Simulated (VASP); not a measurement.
All values below come from PBEsol GGA, VASP's PBE PAW potentials (set 64) (plane waves; VASP 6.6.1).

Gaps are without spin-orbit coupling.

**Question.** Order these relaxed crystals by band gap, smallest first: Al3GaN4, Pm (6); AlN, Fm-3m (225); Mg3ZnO4, P4/mmm (123); Fe2O3, R-3c (167).

**Answer.** Fe2O3, R-3c (167) (0.38 eV), Mg3ZnO4, P4/mmm (123) (2.54 eV), Al3GaN4, Pm (6) (3.51 eV), AlN, Fm-3m (225) (4.54 eV)
